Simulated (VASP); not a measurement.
# ThCrC2 (Amm2) in VASP: a series of runs

Runs on ThCrC2. Level: PBEsol. Tasks: single point.

Everything below comes from runs of VASP 6.6.1. Logs are shortened: lines on timing, memory, paths and dates and some standing lists are left out, and cuts for length are marked.

## Step 1: The cell of the first run

It takes space group Amm2 (No. 38, orthorhombic). Conventional cell: a = 4.196 Å, b = 4.929 Å, c = 6.672 Å, α = 90.00°, β = 90.00°, γ = 90.00°. Within 3.9 Å of Th (site symmetry mm2) lie 8 C at 2.96 to 3.04 Å and 6 Cr at 3.32 to 3.33 Å. Cr (site symmetry mm2) has 4 C at 2.07 to 2.29 Å within 2.7 Å. C (site symmetry m) has 1 C at 1.53 Å and 1 Cr at 2.07 Å within 2.1 Å.

## Step 2: Single point, PBEsol, collinear spin, ferromagnetic start

Input file INCAR:

```
SYSTEM = ThCrC2
PREC = Accurate ; ENCUT = 600
EDIFF = 1E-6 ; ISMEAR = 0
SIGMA = 0.05 ; LREAL = .FALSE.
LASPH = .TRUE. ; NELM = 200
ALGO = Normal ; ISIF = 2
LWAVE = .FALSE. ; LCHARG = .FALSE.
ISPIN = 2 ; MAGMOM = 0 2 0 0
LORBIT = 11 ; LMAXMIX = 6
GGA = PS ; NBANDS = 29
GGA_COMPAT = .FALSE.
```

Input file KPOINTS:

```
regular mesh
0
G
  4 6 6
  0 0 0
```

Input file POSCAR:

```
ThCrC2
1.0
    4.1958124338      0.0000000000      0.0000000000
    0.0000000000      2.4644307353      3.3360769312
    0.0000000000     -2.4644307353      3.3360769312
Th Cr C
1 1 2
Direct
    0.0000000000      0.0000000000      0.0000000000
    0.5000000000      0.3856000000      0.3856000000
    0.5000000000      0.5536000000      0.8636000000
    0.5000000000      0.8636000000      0.5536000000
```

Potentials or basis: VASP PAW PBE potentials, release 64 (Th, Cr_sv, C).

Command:

```sh
$ cat potpaw_PBE.64/Th/POTCAR potpaw_PBE.64/Cr_sv/POTCAR potpaw_PBE.64/C/POTCAR > POTCAR
$ mpirun -np 1 vasp_std > vasp.out
```

OUTCAR:

```text
SYSTEM = ThCrC2
   PREC = Accurate
   ENCUT = 600
   EDIFF = 1E-6
   ISMEAR = 0
   LREAL = .FALSE.
   LASPH = .TRUE.
   NELM = 200
   ISIF = 2
   ISPIN = 2
   LORBIT = 11
   GGA = PS

 ion  position               nearest neighbor table
   1  0.000  0.000  0.000-
   2  0.500  0.386  0.386-   3 2.07   4 2.07   3 2.29   4 2.29
   3  0.500  0.554  0.864-   4 1.53   2 2.07   2 2.29
   4  0.500  0.864  0.554-   3 1.53   2 2.07   2 2.29

  LATTYP: Found a base centered orthorhombic cell.
 ALAT       =     4.9288614706
 B/A-ratio  =     1.3536906854
 C/A-ratio  =     0.8512741652

  Lattice vectors:

 A1 = (   0.0000000000,   2.4644307353,  -3.3360769312)
 A2 = (   0.0000000000,   2.4644307353,   3.3360769312)
 A3 = (   4.1958124338,   0.0000000000,   0.0000000000)

Analysis of symmetry for initial positions (statically):
=====================================================================
 Subroutine PRICEL returns:
 Original cell was already a primitive cell.

 Routine SETGRP: Setting up the symmetry group for a
 base centered orthorhombic supercell.

 Subroutine GETGRP returns: Found  4 space group operations
 (whereof  4 operations were pure point group operations)
 out of a pool of  8 trial point group operations.

The static configuration has the point symmetry C_2v.

Analysis of symmetry for dynamics (positions and initial velocities):
=====================================================================
 Subroutine PRICEL returns:
 Original cell was already a primitive cell.

 Routine SETGRP: Setting up the symmetry group for a
 base centered orthorhombic supercell.

 Subroutine GETGRP returns: Found  4 space group operations
 (whereof  4 operations were pure point group operations)
 out of a pool of  8 trial point group operations.

The dynamic configuration has the point symmetry C_2v.

Analysis of structural, dynamic, and magnetic symmetry:
=====================================================================
 Subroutine PRICEL returns:
 Original cell was already a primitive cell.

 Routine SETGRP: Setting up the symmetry group for a
 base centered orthorhombic supercell.

 Subroutine GETGRP returns: Found  4 space group operations
 (whereof  4 operations were pure point group operations)
 out of a pool of  8 trial point group operations.

The overall configuration has the point symmetry C_2v.

 Subroutine INISYM returns: Found  4 space group operations
 (whereof  4 operations are pure point group operations),
 and found     1 'primitive' translations

----------------------------------------------------------------------------------------

                                     Primitive cell

  volume of cell :      68.9920

  direct lattice vectors                    reciprocal lattice vectors
     4.195812434  0.000000000  0.000000000     0.238332865  0.000000000  0.000000000
     0.000000000  2.464430735  3.336076931     0.000000000  0.202886611  0.149876640
     0.000000000 -2.464430735  3.336076931     0.000000000 -0.202886611  0.149876640

  length of vectors
     4.195812434  4.147629219  4.147629219     0.238332865  0.252241916  0.252241916

  position of ions in fractional coordinates (direct lattice)
     0.000000000  0.000000000  0.000000000
     0.500000000  0.385600000  0.385600000
     0.500000000  0.553600000  0.863600000
     0.500000000  0.863600000  0.553600000

  ion indices of the primitive-cell ions
   primitive index   ion index
                 1           1
                 2           2
                 3           3
                 4           4

----------------------------------------------------------------------------------------

 KPOINTS: regular mesh

Automatic generation of k-mesh.
 Grid dimensions read from file:
 generate k-points for:    4    6    6

 Generating k-lattice:

  Cartesian coordinates                     Fractional coordinates (reciprocal lattice)
     0.059583216  0.000000000  0.000000000     0.250000000  0.000000000  0.000000000
     0.000000000  0.033814435  0.024979440     0.000000000  0.166666667  0.000000000
     0.000000000 -0.033814435  0.024979440     0.000000000  0.000000000  0.166666667

  Length of vectors
     0.059583216  0.042040319  0.042040319

  Shift w.r.t. Gamma in fractional coordinates (k-lattice)
     0.000000000  0.000000000  0.000000000

 Subroutine IBZKPT returns following result:
 ===========================================

 Found     39 irreducible k-points:

 Following reciprocal coordinates:
            Coordinates               Weight
  0.000000  0.000000  0.000000      1.000000
  0.250000  0.000000  0.000000      2.000000
  0.500000  0.000000  0.000000      1.000000
  0.000000  0.166667  0.000000      4.000000
  0.250000  0.166667  0.000000      8.000000
  0.500000  0.166667  0.000000      4.000000
[... 16 lines left out ...]
  0.250000 -0.333333  0.166667      8.000000
  0.500000 -0.333333  0.166667      4.000000
 [... further k-points ...]
   k-points           NKPTS =     39   k-points in BZ     NKDIM =     39   number of bands    NBANDS=     29
   number of dos      NEDOS =    301   number of ions     NIONS =      4
   total plane-waves  NPLWV =  46656
   dimension x,y,z NGX =    36 NGY =   36 NGZ =   36
   dimension x,y,z NGXF=    72 NGYF=   72 NGZF=   72
   ions per type =               1   1   2
   NGX,Y,Z   is equivalent  to a cutoff of  14.26, 14.43, 14.43 a.u.
   NGXF,Y,Z  is equivalent  to a cutoff of  28.53, 28.86, 28.86 a.u.
 SYSTEM =  ThCrC2
   PREC   = accura    normal or accurate (medium, high low for compatibility)
   ISTART =      0    job   : 0-new  1-cont  2-samecut
   ICHARG =      2    charge: 1-file 2-atom 10-const
   ISPIN  =      2    spin polarized calculation?
   LNONCOLLINEAR =      F non collinear calculations
   LSORBIT =      F    spin-orbit coupling
   LASPH  =      T    aspherical Exc in radial PAW
   ENCUT  =  600.0 eV  44.10 Ry    6.64 a.u.   8.38  8.28  8.28*2*pi/ulx,y,z
   NELM   =    200;   NELMIN=  2; NELMDL= -5     # of ELM steps
   EDIFF  = 0.1E-05   stopping-criterion for ELM
   LREAL  =      F    real-space projection
   EDIFFG = 0.1E-04   stopping-criterion for IOM
   NSW    =      0    number of steps for IOM
   IBRION =     -1    ionic relax: 0-MD 1-quasi-New 2-CG
   NFREE  =      0    steps in history (QN), initial steepest desc. (CG)
   ISIF   =      2    stress and relaxation
   ISYM   =      2    0-nonsym 1-usesym 2-fastsym
   POTIM  = 0.5000    time-step for ionic-motion
   TEBEG  =    0.0;   TEEND  =   0.0 temperature during run
   PSTRESS=    0.0 pullay stress
   NELECT =      34.0000    total number of electrons
   NUPDOWN=      -1.0000    fix difference up-down
   EMIN   =  10.00;   EMAX   =-10.00  energy-range for DOS
   EFERMI =   0.00;   METHOD = LEGACY
   ISMEAR =     0;   SIGMA  =   0.05  broadening in eV -4-tet -1-fermi 0-gaus
   EFERMI_NEDOS =   21; number of points for ismear=-14 and -15
   IALGO  =     38    algorithm
   IMIX   =      4    mixing-type and parameters
     AMIX     =   0.40;   BMIX     =  1.00
     AMIX_MAG =   1.60;   BMIX_MAG =  1.00
  volume/ion in A,a.u.               =      17.25       116.40
  Fermi-wavevector in a.u.,A,eV,Ry     =   1.293108  2.443620 22.750696  1.672129
  Thomas-Fermi vector in A             =   2.424774
   LORBIT       =     11    0 simple, 1 ext, 2 COOP (PROOUT), +10 PAW based schemes
   GGA     = PS    functional components
   LHFCALC =     F    Hartree Fock is set to
   AEXX    =    0.0000 exact exchange contribution
   IVDW    =     0    specifies the selected vdW correction
   LEPSILON=     F    determine dielectric tensor
   LRPA    =     F    only Hartree local field effects (RPA)
 spin polarized calculation
 Gauss-broadening in eV      SIGMA  =   0.05
  energy-cutoff  :      600.00
  volume of cell :       68.99
 maximum number of plane-waves:      2322
 NGX is ok and might be reduce to    36
   NGX = 17   NGY = 17   NGZ = 17

 number of electron      34.0000010 magnetization       2.2598225

 Free energy of the ion-electron system (eV)
  ---------------------------------------------------
  ext. energy  EPLUGINS =         0.00000000
  ---------------------------------------------------
  free energy    TOTEN  =       -36.88659277 eV

  energy without entropy =      -36.88504234  energy(sigma->0) =      -36.88581755

 E-fermi :   6.9667     XC(G=0): -11.0133

 val. band max:        6.9442682600   @ k =   0.2500  -0.1667   0.1667
 cond. band min:       7.0529520241   @ k =   0.5000   0.1667   0.0000
 fundamental gap:      0.1086837641
 Fermi energy:         6.9666675348

 spin component 1

 k-point     1 :       0.0000    0.0000    0.0000
  band No.  band energies     occupation
      1     -65.2754      1.00000
      2     -36.8191      1.00000
      3     -36.7198      1.00000
      4     -36.6408      1.00000
      5     -33.0792      1.00000
      6     -10.8304      1.00000
[... 21 lines left out ...]
     28       9.9557      0.00000
     29      10.2834      0.00000

 k-point     2 :       0.2500    0.0000    0.0000
  band No.  band energies     occupation
      1     -65.2753      1.00000
      2     -36.8188      1.00000
      3     -36.7208      1.00000
      4     -36.6408      1.00000
      5     -33.0733      1.00000
      6     -11.1378      1.00000
[... 21 lines left out ...]
     28       9.6203      0.00000
     29       9.7765      0.00000

 k-point     3 :       0.5000    0.0000    0.0000
  band No.  band energies     occupation
      1     -65.2753      1.00000
      2     -36.8188      1.00000
      3     -36.7219      1.00000
      4     -36.6406      1.00000
      5     -33.0674      1.00000
      6     -11.3991      1.00000
[... 638 lines left out ...]
      5     -33.0616      1.00000
      6     -11.0667      1.00000
[... 21 lines left out ...]
     28      10.1538      0.00000
     29      10.6779      0.00000

 k-point    24 :       0.5000   -0.3333    0.1667
  band No.  band energies     occupation
      1     -65.2753      1.00000
      2     -36.8203      1.00000
      3     -36.7209      1.00000
      4     -36.6417      1.00000
      5     -33.0571      1.00000
      6     -11.2201      1.00000
[... 21 lines left out ...]
     28      10.2681      0.00000
     29      10.6746      0.00000

 [... further k-points ...]

 spin component 2

 k-point     1 :       0.0000    0.0000    0.0000
  band No.  band energies     occupation
      1     -62.9001      1.00000
      2     -34.4826      1.00000
      3     -34.4090      1.00000
      4     -34.2723      1.00000
      5     -33.0849      1.00000
      6     -10.8397      1.00000
[... 21 lines left out ...]
     28      10.4028      0.00000
     29      10.4057      0.00000

 k-point     2 :       0.2500    0.0000    0.0000
  band No.  band energies     occupation
      1     -62.9000      1.00000
      2     -34.4825      1.00000
      3     -34.4088      1.00000
      4     -34.2749      1.00000
      5     -33.0777      1.00000
      6     -11.1471      1.00000
[... 21 lines left out ...]
     28      10.2734      0.00000
     29      10.5058      0.00000

 k-point     3 :       0.5000    0.0000    0.0000
  band No.  band energies     occupation
      1     -62.9000      1.00000
      2     -34.4823      1.00000
      3     -34.4087      1.00000
      4     -34.2775      1.00000
      5     -33.0704      1.00000
      6     -11.4082      1.00000
[... 638 lines left out ...]
      5     -33.0662      1.00000
      6     -11.0779      1.00000
[... 21 lines left out ...]
     28      10.5454      0.00000
     29      11.1198      0.00000

 k-point    24 :       0.5000   -0.3333    0.1667
  band No.  band energies     occupation
      1     -62.8999      1.00000
      2     -34.4838      1.00000
      3     -34.4106      1.00000
      4     -34.2741      1.00000
      5     -33.0624      1.00000
      6     -11.2307      1.00000
[... 21 lines left out ...]
     28      10.7444      0.00000
     29      10.9727      0.00000

 [... further k-points ...]

------------------------ aborting loop because EDIFF is reached ----------------------------------------

  FORCE on cell =-STRESS in cart. coord.  units (eV):
  Direction    XX          YY          ZZ          XY          YZ          ZX
  --------------------------------------------------------------------------------------
  -------------------------------------------------------------------------------------
  Total      -10.3061980    -12.8260916    -11.9677884      0.0000000      0.0000000      0.0000000
  in kB     -239.3372669   -297.8558836   -277.9238063      0.0000000      0.0000000      0.0000000
  external PRESSURE =    -271.7056523 kB  Pullay stress =       0.0000000 kB

 VOLUME and BASIS-vectors are now :
 -----------------------------------------------------------------------------
  energy-cutoff  :      600.00
  volume of cell :       68.99
      direct lattice vectors                 reciprocal lattice vectors
     4.195812434  0.000000000  0.000000000     0.238332865  0.000000000  0.000000000
     0.000000000  2.464430735  3.336076931     0.000000000  0.202886611  0.149876640
     0.000000000 -2.464430735  3.336076931     0.000000000 -0.202886611  0.149876640

 POSITION                                       TOTAL-FORCE (eV/Angst)
 -----------------------------------------------------------------------------------
      0.00000      0.00000      0.00000         0.000000      0.000000     -0.476112
      2.09791      0.00000      2.57278         0.000000      0.000000      0.484375
      2.09791     -0.76397      4.72789         0.000000      1.578794     -0.004131
      2.09791      0.76397      4.72789         0.000000     -1.578794     -0.004131
 -----------------------------------------------------------------------------------
    total drift:                                0.000000      0.000000     -0.000102

  FREE ENERGIE OF THE ION-ELECTRON SYSTEM (eV)
  ---------------------------------------------------
  free  energy   TOTEN  =       -36.8865927696 eV

  energy  without entropy=      -36.8850423374  energy(sigma->0) =      -36.88581755

 total charge

# of ion       s       p       d       f       tot
--------------------------------------------------
    1        2.100   5.794   0.853   0.358   9.105
    2        2.134   5.990   3.573   0.000  11.697
    3        0.848   1.429   0.000   0.000   2.277
    4        0.848   1.429   0.000   0.000   2.277
--------------------------------------------------
tot          5.930  14.642   4.425   0.358  25.355

 magnetization (x)

# of ion       s       p       d       f       tot
--------------------------------------------------
    1       -0.004   0.001  -0.020   0.004  -0.020
    2        0.018   0.013   2.109   0.000   2.140
    3       -0.009  -0.063   0.000   0.000  -0.072
    4       -0.009  -0.063   0.000   0.000  -0.072
--------------------------------------------------
tot         -0.005  -0.111   2.089   0.004   1.976
```

It took 1.9 min on 1 thread of Intel Xeon 6975P-C (Granite Rapids), shared host; peak memory 0.36 GiB.

Results:

```
Free energy                                           : -36.8866 eV
Pressure                                              : -27.2 GPa
Largest force                                         : 1.579 eV/Å
Net moment                                            : 2.26 μB per cell
Site moments                                          : Th -0.02; Cr +2.14; C -0.07 μB
Valence electrons inside the program's atomic spheres : Th 9.11; Cr 11.70; C 2.28
```

Forces on the atoms (eV/Å):
```
Th   0.000  0.000 -0.476
Cr   0.000  0.000  0.484
C    0.000  1.579 -0.004
C    0.000 -1.579 -0.004
```

Levels at points of the mesh, in eV from the Fermi level:
Spin up:
```tsv
k point	band 15	band 16	band 17	band 18	band 19	band 20	band 21	band 22
(0.00, 0.00, 0.00)	-1.63	-1.28	-1.11	0.14	0.61	0.62	1.14	1.75
(0.50, 0.00, 0.00)	-1.96	-1.53	-0.65	0.21	0.29	0.58	1.32	1.68
(0.00, 0.50, 0.00)	-1.76	-1.72	-0.88	-0.36	0.67	0.70	1.57	1.84
(0.50, 0.50, 0.00)	-1.54	-1.30	-0.74	-0.34	-0.17	1.33	1.60	1.83
(0.00, 0.50, 0.50)	-2.24	-1.76	-0.73	-0.14	1.35	1.51	1.68	1.77
(0.50, 0.50, 0.50)	-1.74	-0.91	-0.71	-0.68	-0.21	1.32	1.56	1.80
```
Spin down:
| k point | band 14 | band 15 | band 16 | band 17 | band 18 | band 19 |
| --- | --- | --- | --- | --- | --- | --- |
| (0.00, 0.00, 0.00) | -2.19 | -0.86 | -0.51 | 0.71 | 0.94 | 0.97 |
| (0.50, 0.00, 0.00) | -2.04 | -1.80 | 0.21 | 0.56 | 0.81 | 1.27 |
| (0.00, 0.50, 0.00) | -2.17 | -0.75 | -0.68 | 0.65 | 0.97 | 1.04 |
| (0.50, 0.50, 0.00) | -1.68 | -1.33 | 0.23 | 0.72 | 1.06 | 1.08 |
| (0.00, 0.50, 0.50) | -1.78 | -1.41 | -0.74 | 0.90 | 1.52 | 1.70 |
| (0.50, 0.50, 0.50) | -0.86 | -0.72 | -0.62 | 0.90 | 1.33 | 1.49 |

Caveat: the k points lie up to 0.37 Å⁻¹ apart; the PAW data sets were made with another functional, which shifts forces and pressure a little; spin-orbit coupling is left out, which moves the levels of the heavy elements.

(Continued in part 2 of 2.)
